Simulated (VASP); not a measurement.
Level of theory: PBEsol GGA, VASP's PBE PAW potentials (set 64) (plane waves; VASP 6.6.1).

The input files of a VASP run:

### INCAR
```
# general
SYSTEM =Ge
PREC   =Accurate
ENCUT  =500   # plane-wave cut-off (eV)
LREAL  =.FALSE.   # projection in real space or not
LASPH  =.TRUE.   # aspherical one-centre terms

# electronic loop
EDIFF  =1E-6   # SCF stop (eV)
NELM   =100
ALGO   =Normal   # blocked Davidson
LMAXMIX=4   # l cut-off of mixed one-centre charges

# smearing
ISMEAR =1
SIGMA  =0.1

# functional
GGA    =PS   # PBEsol

# ions
IBRION =2   # conjugate gradients
NSW    =40   # most ionic steps
ISIF   =3
EDIFFG =-0.02
PSTRESS=50   # kbar

# output
LWAVE  =.FALSE.
LCHARG =.FALSE.
```

**KPOINTS**
```
K-points
0
gamma
 11 11 11
0 0 0
```

File POSCAR:
```
Ge
1
    0.0000000000     2.8357325313     2.8357325313
    2.8357325313     0.0000000000     2.8357325313
    2.8357325313     2.8357325313     0.0000000000
Ge
2
Direct
  0.0000000000   0.0000000000   0.0000000000
  0.2500000000   0.2500000000   0.2500000000
```

POTCAR, in this order: Ge_d (PBE.64 set). Program: vasp_std.

Energy and stress use the plane-wave basis of the starting cell.

What does the run give for the energy per atom (σ→0), volume per atom?

```json
{
  "energy per atom (σ→0)": "-4916 meV/atom",
  "volume_per_atom": "21.43 Å³/atom"
}
```

**OSZICAR**
```
...
DAV:   2    -0.997332588229E+01    0.40655E+00   -0.54666E-01  2618   0.156E+01    0.217E+00
DAV:   3    -0.984180515231E+01    0.13152E+00   -0.23783E-01  2640   0.923E+00    0.478E-01
DAV:   4    -0.983271890959E+01    0.90862E-02   -0.26269E-02  2592   0.349E+00    0.129E-01
DAV:   5    -0.983263090884E+01    0.88001E-04   -0.18382E-03  2570   0.856E-01    0.895E-02
DAV:   6    -0.983260465838E+01    0.26250E-04   -0.19676E-04  2546   0.295E-01    0.272E-03
DAV:   7    -0.983260480766E+01   -0.14928E-06   -0.10043E-05  2664   0.473E-02    0.135E-03
DAV:   8    -0.983260491877E+01   -0.11112E-06   -0.64208E-07  1180   0.174E-02
   3 F= -.84950920E+01 E0= -.84951010E+01  d E =-.458153E-01
```

The compound is Ge in the diamond structure. This run relaxes it under an external pressure of 5 GPa. F and E0 in the last line of OSZICAR include the pressure–volume term, so they are enthalpies; the energy per atom leaves it out. Symmetry was kept, so distortions that lower it aren't found.
